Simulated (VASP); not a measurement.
Level of theory: PBE GGA, VASP's PBE PAW potentials (set 64) (plane waves; VASP 6.6.1).

A VASP calculation is set up with these files.

**INCAR**
```
! general
SYSTEM =TiS2
PREC   =Normal
ENCUT  =400
LREAL  =.False.
LASPH  =.True.

! electronic loop
EDIFF  =1E-5
NELM   =100
NELMIN =4
ALGO   =Fast
LMAXMIX=4

! smearing
ISMEAR =1
SIGMA  =0.1

! functional
GGA    =PE

! ions
IBRION =2
NSW    =20
ISIF   =2
EDIFFG =-0.03

! output
LWAVE  =.False.
LCHARG =.False.
```

**POSCAR**
```
TiS2
1
    3.4117164722    -0.0000000000     0.0000000000
   -1.7058582362     2.9546335090     0.0000000000
    0.0000000000     0.0000000000     6.2966744260
Ti S
1 2
Direct
  0.0000000000   0.0000000000   0.0000000000
  0.3333330000   0.6666670000   0.2500000000
  0.6666670000   0.3333330000   0.7500000000
```

KPOINTS:
```
Automatic mesh
0
Gamma
14 14 7
0 0 0
```

POTCAR, in this order: Ti_sv S (PBE.64 set). Program: vasp_std.

Q: What will the output report for the number of irreducible k-points (NKPTS), largest plane-wave count, number of space-group operations, FFT grid (NGX, NGY, NGZ)?

A: 
```
Item                                           Value
--------------------------------------  ------------
number of irreducible k-points (NKPTS)           144
largest plane-wave count                        1185
number of space-group operations                  12
FFT grid (NGX, NGY, NGZ)                18 × 18 × 32
```

The compound is TiS2 in the 1T layered structure. This run relaxes the ions in a fixed cell. Symmetry was kept, so distortions that lower it aren't found.
